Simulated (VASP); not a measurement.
# MgSe (001), 5 units in VASP, part 2 of 3

Wanted: how MgSe (001), 5 units relaxes, and what it costs to take an electron out.

VASP 6.6.1; PBE; plane waves and PAW (Mg, Se).

So far. Step 2 (Surface relaxation): The run ended after 12 ionic steps, 0.158 eV below its first step, once the forces on the free atoms met EDIFFG = -0.03.

## Step 3: Potential and states of the slab

A static run writes the electrostatic potential without exchange and correlation (LVHAR), which is flat in the vacuum and gives the level to count from. The dipole correction cancels the field that unlike faces would set up across the vacuum.

The input, INCAR:

```
SYSTEM = MgSe
PREC = Normal
ENCUT = 300
EDIFF = 1E-06
NELM = 120
ISMEAR = 0
SIGMA = 0.05
LREAL = .FALSE.
ALGO = Fast
GGA = PE
NBANDS = 44
LORBIT = 11
LWAVE = .FALSE.
LCHARG = .TRUE.
IDIPOL = 3
LDIPOL = .TRUE.
DIPOL = 0.5 0.5 0.5
LVHAR = .TRUE.
LVACPOTAV = .TRUE.
LELF = .TRUE.
NEDOS = 1500
```

The input, POSCAR:

```
MgSe
1.0
    3.8608030300      0.0000000000      0.0000000000
    0.0000000000      3.8608030300      0.0000000000
    0.0000000000      0.0000000000     28.9200000000
Mg Se
5 5
Direct
    0.5000000000      0.5000000000      0.3146194104
    0.0000000000      0.0000000000      0.4016961385
    0.5000000000      0.5000000000      0.5000000000
    0.0000000000      0.0000000000      0.5983038615
    0.5000000000      0.5000000000      0.6853805896
    0.0000000000      0.0000000000      0.3055329535
    0.5000000000      0.5000000000      0.4055938949
    0.0000000000      0.0000000000      0.5000000000
    0.5000000000      0.5000000000      0.5944061051
    0.0000000000      0.0000000000      0.6944670465
```

The input, KPOINTS:

```
Automatic mesh
0
Gamma
8 8 1
0 0 0
```

The input, KPOINTS_OPT:

```
Line mode
14
Line-mode
Reciprocal
  0.50000000   0.50000000   0.00000000 M
  0.00000000   0.00000000   0.00000000 GAMMA

  0.00000000   0.00000000   0.00000000 GAMMA
  0.00000000   0.50000000   0.00000000 X

  0.00000000   0.50000000   0.00000000 X
  0.50000000   0.50000000   0.00000000 M
```

Potentials, in the order of the species: Mg and Se (PBE family, release 64).

Run with:

```sh
> mpirun -np 4 vasp_std
```

Log:

```text
[banner, memory and clock lines left out]
running    4 mpi-ranks, on    1 nodes
 distrk:  each k-point on    4 cores,    1 groups
 distr:  one band on    1 cores,    4 groups

 POSCAR found type information on POSCAR MgSe
 POSCAR found :  2 types and      10 ions
 LDA part: xc-table for (Slater+PW92), standard interpolation
 POSCAR, INCAR and KPOINTS ok, starting setup
 FFT: planning ... GRIDC
 FFT: planning ... GRID_SOFT
 FFT: planning ... GRID
 WAVECAR not read
 entering main loop
       N       E                     dE             d eps       ncg     rms          rms(c)
DAV:   1     0.166860626308E+03    0.16686E+03   -0.95700E+03  1320   0.440E+02
DAV:   2    -0.159227403190E+02   -0.18278E+03   -0.17318E+03  1844   0.112E+02
DAV:   3    -0.381488473962E+02   -0.22226E+02   -0.21999E+02  1616   0.398E+01
DAV:   4    -0.386979219223E+02   -0.54907E+00   -0.54854E+00  1768   0.744E+00
DAV:   5    -0.387063381058E+02   -0.84162E-02   -0.84150E-02  1652   0.890E-01    0.678E+00
RMM:   6    -0.371439284573E+02    0.15624E+01   -0.15850E+00  1449   0.278E+00    0.425E+00
RMM:   7    -0.368900911827E+02    0.25384E+00   -0.13333E+00  1574   0.263E+00    0.190E+00
RMM:   8    -0.368790512886E+02    0.11040E-01   -0.90618E-02  1627   0.866E-01    0.374E-01
RMM:   9    -0.368769816208E+02    0.20697E-02   -0.94789E-03  1759   0.292E-01    0.147E-01
RMM:  10    -0.368771000168E+02   -0.11840E-03   -0.21588E-03  1680   0.146E-01    0.750E-02
RMM:  11    -0.368771530362E+02   -0.53019E-04   -0.39783E-04  1750   0.696E-02    0.565E-02
RMM:  12    -0.368773204457E+02   -0.16741E-03   -0.28913E-04  1722   0.427E-02    0.548E-02
RMM:  13    -0.368774012735E+02   -0.80828E-04   -0.44222E-05  1768   0.202E-02    0.354E-02
RMM:  14    -0.368776379130E+02   -0.23664E-03   -0.38480E-05  1778   0.155E-02    0.942E-03
RMM:  15    -0.368777275747E+02   -0.89662E-04   -0.10419E-05  1728   0.752E-03    0.253E-03
RMM:  16    -0.368777821245E+02   -0.54550E-04   -0.48684E-06  1647   0.460E-03    0.307E-03
RMM:  17    -0.368777954855E+02   -0.13361E-04   -0.96382E-07  1530   0.207E-03    0.259E-03
RMM:  18    -0.368778060086E+02   -0.10523E-04   -0.52493E-07  1523   0.142E-03    0.618E-04
RMM:  19    -0.368778140213E+02   -0.80127E-05   -0.15752E-07  1307   0.801E-04    0.943E-04
RMM:  20    -0.368778196400E+02   -0.56187E-05   -0.10430E-07  1295   0.762E-04    0.358E-04
RMM:  21    -0.368778218327E+02   -0.21926E-05   -0.30618E-08  1190   0.567E-04    0.112E-04
RMM:  22    -0.368778223411E+02   -0.50847E-06   -0.10127E-08  1120   0.504E-04
|                                                                             |
|           W    W    AA    RRRRR   N    N  II  N    N   GGGG   !!!           |
|           W    W   A  A   R    R  NN   N  II  NN   N  G    G  !!!           |
|           W    W  A    A  R    R  N N  N  II  N N  N  G       !!!           |
|           W WW W  AAAAAA  RRRRR   N  N N  II  N  N N  G  GGG   !            |
|           WW  WW  A    A  R   R   N   NN  II  N   NN  G    G                |
|           W    W  A    A  R    R  N    N  II  N    N   GGGG   !!!           |
|                                                                             |
|     Did not find any points to average over, which means that no vacuum     |
|     field-free region was found. Please increase the size of  your cell     |
|     in the dimension of the dipole correction to obtain accurate            |
|     workfunction values.                                                    |
|                                                                             |

   1 F= -.36877822E+02 E0= -.36877822E+02  d E =-.199890E-10
 Start KPOINTS_OPT (optional k-point list driver)
k-point batch [1-15\42]
       N       E                     dE             ncg
DAV:   1    -0.596829304930E+03   -0.83926E+04     1320
DAV:   2    -0.309882832560E+04   -0.25020E+04     1776
DAV:   3    -0.340962361043E+04   -0.31080E+03     1672
DAV:   4    -0.341722484648E+04   -0.76012E+01     1664
DAV:   5    -0.341734662059E+04   -0.12177E+00     1648
DAV:   6    -0.341734938173E+04   -0.27611E-02     1688
DAV:   7    -0.341734948171E+04   -0.99982E-04     1736
DAV:   8    -0.341734948480E+04   -0.30866E-05     1448
DAV:   9    -0.341734948501E+04   -0.20490E-06     1088
[...]
k-point batch [31-42\42]
       N       E                     dE             ncg
DAV:   1     0.168708899209E+04   -0.11940E+05     1056
DAV:   2    -0.276904857568E+03   -0.19640E+04     1416
DAV:   3    -0.508469622792E+03   -0.23156E+03     1280
DAV:   4    -0.514265854799E+03   -0.57962E+01     1376
DAV:   5    -0.514357192194E+03   -0.91337E-01     1360
DAV:   6    -0.514359243610E+03   -0.20514E-02     1372
DAV:   7    -0.514359312345E+03   -0.68735E-04     1348
DAV:   8    -0.514359315456E+03   -0.31113E-05     1328
DAV:   9    -0.514359315594E+03   -0.13764E-06      924
```

Elapsed: 33 s, on 4 MPI ranks of Intel Xeon 6975P-C (Granite Rapids), shared host; peak memory 0.68 GiB; 2.1 min of CPU time.

OUTCAR, selected parts (step 3):

```text
The static configuration has the point symmetry D_4h.

 Found     15 irreducible k-points:

   k-points           NKPTS =     15   k-points in BZ     NKDIM =     15   number of bands    NBANDS=     44

   NELECT =      40.0000    total number of electrons

 E-fermi :  -1.1423

 k-point     1 :       0.0000    0.0000    0.0000
  band No.  band energies     occupation
    ...
     16      -1.6987      2.00000
     17      -1.6987      2.00000
     18      -1.6918      2.00000
     19      -1.3643      2.00000
     20      -1.3643      2.00000
     21       0.7979      0.00000
     22       1.1066      0.00000
     23       1.2906      0.00000
     24       2.0780      0.00000
     25       2.6002      0.00000
    ...

 k-point     2 :       0.1250    0.0000    0.0000
  band No.  band energies     occupation
    ...
     16      -1.9581      2.00000
     17      -1.7227      2.00000
     18      -1.6627      2.00000
     19      -1.4445      2.00000
     20      -1.3576      2.00000
     21       1.3282      0.00000
     22       1.7102      0.00000
     23       1.7266      0.00000
     24       2.3814      0.00000
     25       2.8393      0.00000
    ...

  Total       -1.0354664     -1.0354664      0.2164339      0.0000000     -0.0000000      0.0000000
  in kB       -3.8485134     -3.8485134      0.8044190      0.0000000     -0.0000000      0.0000000
  external PRESSURE =      -2.2975359 kB  Pullay stress =       0.0000000 kB

 POSITION                                       TOTAL-FORCE (eV/Angst)
 -----------------------------------------------------------------------------------
      1.93040      1.93040      9.09879         0.000000      0.000000     -0.011856
      0.00000      0.00000     11.61705         0.000000      0.000000     -0.006814
      1.93040      1.93040     14.46000         0.000000      0.000000     -0.000000
      0.00000      0.00000     17.30295         0.000000      0.000000      0.006814
      1.93040      1.93040     19.82121         0.000000      0.000000      0.011856
      0.00000      0.00000      8.83601         0.000000     -0.000000     -0.010289
      1.93040      1.93040     11.72978         0.000000      0.000000      0.007123
      0.00000      0.00000     14.46000         0.000000      0.000000     -0.000000
      1.93040      1.93040     17.19022         0.000000      0.000000     -0.007123
      0.00000      0.00000     20.08399         0.000000      0.000000      0.010289
 -----------------------------------------------------------------------------------
    total drift:                               -0.000000     -0.000000     -0.000000

  FREE ENERGIE OF THE ION-ELECTRON SYSTEM (eV)
  ---------------------------------------------------
  free  energy   TOTEN  =       -36.8778223411 eV

  energy  without entropy=      -36.8778223411  energy(sigma->0) =      -36.87782234

 vacuum level on the upper side and lower side of the slab         3.983         3.983

[... 8 parts as in an earlier step ...]

[... 6 further parts left out ...]
```

This step gave:

- electronic cycles: 22
- Fermi energy: -1.142 eV
- least gap on mesh and path: 1.812 eV
- least direct gap on mesh and path: 2.162 eV
- vacuum levels: 3.983, 3.983 eV
- ionisation potentials of the upper and lower face: 5.339, 5.339 eV
- electron affinities of the upper and lower face: 3.527, 3.527 eV

The electronic bands at the labelled points (eV, zero at the valence-band top; v1 is the highest filled band, c1 the lowest empty one):

| point | v4 | v3 | v2 | v1 | c1 | c2 | c3 | c4 |
| --- | --- | --- | --- | --- | --- | --- | --- | --- |
| M | -1.90 | -1.88 | -1.08 | -0.91 | 1.81 | 2.21 | 2.49 | 3.51 |
| 0.54 of the way | -1.01 | -0.59 | -0.46 | -0.35 | 4.26 | 4.38 | 4.68 | 4.96 |
| Γ | -0.34 | -0.34 | -0.01 | -0.01 | 2.15 | 2.46 | 2.65 | 3.43 |
| 0.46 of the way | -0.37 | -0.30 | -0.24 | -0.01 | 3.29 | 3.57 | 3.80 | 4.13 |
| X | -0.44 | -0.30 | -0.18 | -0.18 | 3.91 | 4.21 | 4.33 | 4.85 |
| 0.46 of the way | -1.36 | -1.18 | -0.76 | -0.66 | 3.53 | 3.63 | 3.76 | 3.88 |
| M | -1.90 | -1.88 | -1.08 | -0.91 | 1.81 | 2.21 | 2.49 | 3.51 |

Of the projections kept (Mg, Se), the largest for each band there; the rest of the weight can lie on other orbitals:

| point | v4 | v3 | v2 | v1 | c1 | c2 | c3 | c4 |
| --- | --- | --- | --- | --- | --- | --- | --- | --- |
| M | Se 0.92 | Se 0.83 | Se 0.88 | Se 0.94 | Mg 0.79 | Mg 0.71 | Mg 0.59 | Mg 0.56 |
| Γ | Se 0.95 | Se 0.94 | Se 0.96 | Se 0.96 | Mg 0.64 | Mg 0.52 | Se 0.52 | Mg 0.51 |
| X | Se 0.98 | Se 0.97 | Se 0.97 | Se 0.97 | Se 0.62 | Se 0.71 | Se 0.63 | Se 0.68 |
| M | Se 0.92 | Se 0.83 | Se 0.88 | Se 0.94 | Mg 0.79 | Mg 0.71 | Mg 0.59 | Mg 0.56 |

The density of states has structure finer than the step of the table below, so its rows give means over 1 eV, whole bins alone (the curve runs from -12.0 to 9.76 eV). Peaks (eV: height): total -11.4: 15.7, -3.7: 14.1, 4.3: 13.5, 7.4: 14.3; Mg s -3.7: 0.662, 3.7: 0.774, 4.2: 1.25, 4.9: 1.02; Mg p 6.7: 0.871, 7.0: 0.929, 7.6: 0.900, 8.1: 0.865; Se s -11.4: 11.1; Se p -3.7: 4.48, -1.7: 4.88, -1.1: 5.85, -0.6: 6.05.

Means over bins of 0.084 eV. Density of states against energy, zero at the valence-band top; means over each step; values in states/eV/cell:

| energy (eV) | total | Mg s | Mg p | Se s | Se p | Se d |
| --- | --- | --- | --- | --- | --- | --- |
| -11 | 5.00 | 0.00897 | 0.0202 | 3.55 | 0.00410 | 4.0e-4 |
| -10 | 0 | 0 | 0 | 0 | 0 | 0 |
| -9 | 0 | 0 | 0 | 0 | 0 | 0 |
| -8 | 0 | 0 | 0 | 0 | 0 | 0 |
| -7 | 0 | 0 | 0 | 0 | 0 | 0 |
| -6 | 0 | 0 | 0 | 0 | 0 | 0 |
| -5 | 0.121 | 0.00962 | 1.9e-4 | 5.0e-4 | 0.0351 | 2.5e-5 |
| -4 | 5.90 | 0.322 | 0.0824 | 0.0775 | 1.84 | 0.00643 |
| -3 | 3.92 | 0.154 | 0.0764 | 0.0865 | 1.32 | 0.00690 |
| -2 | 7.12 | 0.128 | 0.176 | 0.0618 | 2.83 | 0.0183 |
| -1 | 9.46 | 0.0486 | 0.170 | 0.0365 | 4.48 | 0.0187 |
| 0 | 3.51 | 0.00239 | 0.0358 | 0.00428 | 1.90 | 0.00264 |
| 1 | 0 | 0 | 0 | 0 | 0 | 0 |
| 2 | 0.332 | 0.0773 | 0.00507 | 0.0106 | 0.00983 | 0.0150 |
| 3 | 1.68 | 0.311 | 0.0497 | 0.0685 | 0.106 | 0.0752 |
| 4 | 5.70 | 0.611 | 0.236 | 0.248 | 0.427 | 0.242 |
| 5 | 6.37 | 0.403 | 0.258 | 0.225 | 0.469 | 0.347 |
| 6 | 7.50 | 0.205 | 0.395 | 0.129 | 0.520 | 0.444 |
| 7 | 9.93 | 0.135 | 0.657 | 0.110 | 0.637 | 0.666 |
| 8 | 9.72 | 0.126 | 0.584 | 0.102 | 0.882 | 0.654 |
| 9 | 5.56 | 0.110 | 0.245 | 0.0337 | 0.627 | 0.325 |

The planar average of the electrostatic potential oscillates, so the rows of the table below give means over windows of 2.75 Å about each position, cut where the curve ends. Its maxima inside the range that stand out by 2 % of the span (Å: eV): 10.3: 2.51, 13.1: 3.03, 15.8: 3.03, 18.6: 2.51. Its minima: 9.0: -9.64, 11.7: -9.85, 14.5: -9.71, 17.2: -9.85, 20.0: -9.64.

Zero at the Fermi level. Planar average of the electrostatic potential against height; means over each step:

| height (Å) | planar average of the electrostatic potential (eV) |
| --- | --- |
| 1.38 | 5.13 |
| 4.12 | 5.13 |
| 6.88 | 4.01 |
| 9.62 | -3.23 |
| 12.38 | -3.14 |
| 15.12 | -3.07 |
| 17.88 | -3.35 |
| 20.62 | -2.32 |
| 23.38 | 5.10 |
| 26.12 | 5.13 |

Density of states in the PAW spheres, an atom over height of the layer and energy from the Fermi level.

Values in states/eV, 22 rows by 9 columns, each cell a mean:
```
0.00 0.00 0.00 0.00 0.00 0.00 0.00 0.00 0.00
0.02 0.00 0.00 0.03 0.03 0.03 0.00 0.00 0.02
0.63 0.03 0.02 0.48 0.42 0.48 0.02 0.03 0.63
1.19 0.04 0.05 0.86 0.56 0.86 0.05 0.04 1.19
1.26 0.06 0.08 0.89 0.43 0.89 0.08 0.06 1.26
0.51 0.05 0.06 0.68 0.45 0.68 0.06 0.05 0.51
0.70 0.07 0.06 0.73 0.36 0.73 0.06 0.07 0.70
0.53 0.07 0.05 0.49 0.26 0.49 0.05 0.07 0.53
0.42 0.06 0.05 0.32 0.19 0.32 0.05 0.06 0.42
0.16 0.03 0.04 0.24 0.08 0.24 0.04 0.03 0.16
0.39 0.09 0.06 0.48 0.16 0.48 0.06 0.09 0.39
0.44 0.13 0.12 0.82 0.36 0.82 0.12 0.13 0.44
0.13 0.04 0.08 0.41 0.19 0.41 0.08 0.04 0.13
0.04 0.01 0.03 0.13 0.09 0.13 0.03 0.01 0.04
0.00 0.00 0.00 0.00 0.00 0.00 0.00 0.00 0.00
0.00 0.00 0.00 0.00 0.00 0.00 0.00 0.00 0.00
0.00 0.00 0.00 0.00 0.00 0.00 0.00 0.00 0.00
0.00 0.00 0.00 0.00 0.00 0.00 0.00 0.00 0.00
0.00 0.00 0.00 0.00 0.00 0.00 0.00 0.00 0.00
0.00 0.00 0.00 0.00 0.00 0.00 0.00 0.00 0.00
0.00 0.00 0.00 0.00 0.00 0.00 0.00 0.00 0.00
0.00 0.00 0.00 0.00 0.00 0.00 0.00 0.00 0.00
```
Columns: height of the layer (Å) from 8.8 to 20.1 (not evenly spaced); rows upwards: energy from the Fermi level (eV) from -7.9 to 0.5.

ELF in the ca plane at fractional y = 0.000, with atoms of Mg and Se within 0.2 Å of it. It is the smooth field of the valence electrons, not physical close to the nuclei.

Ten even steps from '0' (0.00) to '9' (0.87), each cell a mean:
```
00000000000000014689987899850000369997799862
00000000000000013579999998520000147999999631
00000000000000001357899875211111113689986311
00000000000000000123455431001111001245542000
00000000000000000000111110000111000011110000
00000000000000000012233321001111000123321000
00000000000000001246788763101111012578874200
00000000000001012478999987421000126899998521
00000000000000013689988999740000258998899852
00000000000000024689975799861000479985599973
```
Columns run along c (16.0 Å, from fractional 0.03 to 0.59 of the cell), rows up along a (3.9 Å). Atoms in or near the plane, at fractional coordinates: Mg at (0.40, 0.00), Se at (0.31, 0.00), Se at (0.50, 0.00).

Valence density in the ca plane at fractional y = 0.000, with atoms of Mg and Se within 0.2 Å of it. It is the smooth field of the valence electrons, not physical close to the nuclei.

Ten even steps from '0' (-0.12 e/Å³) to '9' (0.82 e/Å³), each cell a mean:
```
11111111111111111136964984321111235984895321
11111111111111111124799863221111224799964221
11111111111111111112456532212221122356532211
11111111111111111112233221112221112223221111
11111111111111111111122211112221111122211111
11111111111111111111222221112221111222221111
11111111111111111112344322112221112334322112
11111111111111111123688743221111223578753221
11111111111111111125998974221111235898984221
11111111111111111136931895321111236960696321
```
Columns run along c (16.0 Å, from fractional 0.03 to 0.59 of the cell), rows up along a (3.9 Å). Atoms in or near the plane, at fractional coordinates: Mg at (0.40, 0.00), Se at (0.31, 0.00), Se at (0.50, 0.00).

Electrostatic potential energy in the ca plane at fractional y = 0.000, with atoms of Mg and Se within 0.2 Å of it. With pseudopotentials it is smooth inside the atoms' cores, unlike the true potential.

Ten even steps from '0' (-44 eV) to '9' (4 eV), each cell a mean:
```
99999999999999999997111058864345888302038875
99999999999999999998521489986557899721279987
99999999999999999999988899998888999988899998
99999999999999999999999999999999999999999999
99999999999999999999999999999999999999999999
99999999999999999999999999999999999999999999
99999999999999999999999999999889999999999999
99999999999999999999855789987678999864689988
99999999999999999998300179875446898500058986
99999999999999999997024048864335788215028875
```
Columns run along c (16.0 Å, from fractional 0.03 to 0.59 of the cell; values clipped at the 3rd and 97th percentile), rows up along a (3.9 Å). Atoms in or near the plane, at fractional coordinates: Mg at (0.40, 0.00), Se at (0.31, 0.00), Se at (0.50, 0.00).

The density of states holds every band computed, so its fall toward the upper end of the range is no gap.

The map of layer states is cut here 0.5 eV above the Fermi level, so it leaves out the states above that.

The vacuum level lies 5.34 eV above the highest filled level at the upper face; both faces agree, as the slab has next to no dipole.

The program found no field-free point at its default tolerance, but its printed level agrees with the flat part of the planar average.

[end of part 2 of 3]

[Lines on the potential files, build, host, timing and source positions are cut from VASP's logs without a mark.]

[Logs are printed without paths, hosts, clocks, repeated set-up lines and the standing remarks that a program may print on its own settings, such as how far it seeks lower states.]

[Hosts, paths, dates, database ids (printed as entryN), source tags and the programs' standing remarks are cut or masked in the printed files.]

[In band tables of VASP the shares of atoms and orbitals are scaled to a sum of 1 inside the atoms' spheres.]

[Runs that stopped without an error message from VASP are left out.]
